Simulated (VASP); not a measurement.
# LuP in VASP 6.6.1, single-point calculation

INCAR

```
ISMEAR = -1
LWAVE = .FALSE.
NBANDS = 14
NELM = 120
NSW = 0
ENCUT = 520
LREAL = .FALSE.
GGA = PE
SIGMA = 0.02
EDIFF = 1E-8
LCHARG = .FALSE.
IBRION = -1
ISIF = 2
PREC = Accurate
LASPH = .TRUE.
```

KPOINTS

```
KPOINTS created by Atomic Simulation Environment
0
Gamma
8 8 8
0 0 0
```

POSCAR

```
Lu P
 1.0000000000000000
     0.0000000000000000    3.0687482069000001    3.0687482069000001
     2.9153107966000000    0.0000000000000000    3.0687482069000001
     2.9153107966000000    3.0687482069000001    0.0000000000000000
 Lu  P
   1   1
Cartesian
  0.0000000000000000  0.0000000000000000  0.0000000000000000
  1.4576553983000000  1.5343741034499998  1.5343741034499998
```

The recommended PBE PAW datasets give the neutral cell 14 valence electrons.

Command

```
mpirun -np 1 vasp_std
```

Problem. How does this run end, and what does it give?

Solution. It converged. Results: gap between bands v and c on the k mesh 1.48 eV; least direct gap on the k mesh 1.48 eV; pressure 4.2 GPa. Band v is the last that the valence electrons fill when counted band by band, and c is the next.

OSZICAR

```
N       E                     dE             d eps       ncg     rms          rms(c)
DAV:   1     0.426006639280E+02    0.42601E+02   -0.63047E+03  2472   0.986E+02
DAV:   2    -0.105371004714E+02   -0.53138E+02   -0.49308E+02  2810   0.388E+02
DAV:   3    -0.128039569081E+02   -0.22669E+01   -0.22571E+01  2588   0.527E+01
DAV:   4    -0.128250594395E+02   -0.21103E-01   -0.21084E-01  2394   0.361E+00
DAV:   5    -0.128254181847E+02   -0.35875E-03   -0.35867E-03  2312   0.459E-01    0.224E+01
DAV:   6    -0.119427534942E+02    0.88266E+00   -0.15642E+00  2808   0.123E+01    0.145E+01
DAV:   7    -0.119209191143E+02    0.21834E-01   -0.50145E-01  2830   0.719E+00    0.441E+00
DAV:   8    -0.119132861054E+02    0.76330E-02   -0.68806E-02  2934   0.301E+00    0.226E-01
DAV:   9    -0.119131688242E+02    0.11728E-03   -0.35142E-03  2788   0.571E-01    0.131E-01
DAV:  10    -0.119134363338E+02   -0.26751E-03   -0.56786E-04  2736   0.169E-01    0.119E-01
DAV:  11    -0.119134645263E+02   -0.28193E-04   -0.15602E-04  2646   0.149E-01    0.225E-02
DAV:  12    -0.119134680233E+02   -0.34970E-05   -0.11868E-05  2692   0.240E-02    0.125E-02
DAV:  13    -0.119134684996E+02   -0.47627E-06   -0.44511E-07  2574   0.673E-03    0.166E-03
DAV:  14    -0.119134684283E+02    0.71345E-07   -0.10613E-07  2816   0.451E-03    0.703E-04
DAV:  15    -0.119134683811E+02    0.47198E-07   -0.10939E-08  2150   0.157E-03    0.313E-04
DAV:  16    -0.119134683869E+02   -0.58249E-08   -0.17588E-09  1258   0.435E-04
   1 F= -.11913468E+02 E0= -.11913468E+02  d E =-.396433E-11
```

Standard output (part)

```
POSCAR found type information on POSCAR LuP
 POSCAR found :  2 types and       2 ions
 LDA part: xc-table for (Slater+PW92), standard interpolation
 POSCAR, INCAR and KPOINTS ok, starting setup
 WAVECAR not read
 entering main loop
```

On sound settings PBE gives a gap of 1.48 eV on its mesh and a pressure of 4.2 GPa for the intended cell.

Run time: the VASP run behind this (2 atoms in its input) took 80 s of wall time on one MPI rank of Intel Xeon Platinum 8488C. The host was shared, so the time is rough.
